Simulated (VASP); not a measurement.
**CsAu (space group Pm-3m): computed properties**

Method: PBEsol GGA, VASP's PBE PAW potentials (set 64) (plane waves; VASP).

| Property | Value |
|---|---|
| space group | Pm-3m (221) |
| cell | a = b = c = 4.1710 Å, α = β = γ = 90.00° |
| volume per atom | 36.28 Å³/atom |
| band gap (over mesh and band path) | 0.77 eV |
| smallest direct gap (over mesh and band path) | 1.32 eV |
| Hill bulk modulus | 15.1 GPa |
| Hill shear modulus | 8.4 GPa |
| Poisson's ratio | 0.266 |
| band-edge character without spin-orbit coupling | indirect, R to X |
| band gap with spin-orbit coupling | 0.74 eV |
| density | 7.55 g/cm³ |
| C11 | 22.7 GPa |
| C12 | 11.2 GPa |
| C44 | 10.8 GPa |

```
CELL_PARAMETERS angstrom
      4.17101     0.00000     0.00000
      0.00000     4.17101     0.00000
      0.00000     0.00000     4.17101
ATOMIC_POSITIONS crystal
  Cs 0.00000 0.00000 0.00000
  Au 0.50000 0.50000 0.50000
```

Unless said otherwise, spin-orbit coupling is left out, though it shifts the bands of the heavy elements here.

The structure comes from a computed database's CsAu entry (Pm-3m); how it stands against other phases isn't given here. It was relaxed first, which changed the volume by -8 %. Symmetry was kept, so distortions that lower it aren't found.
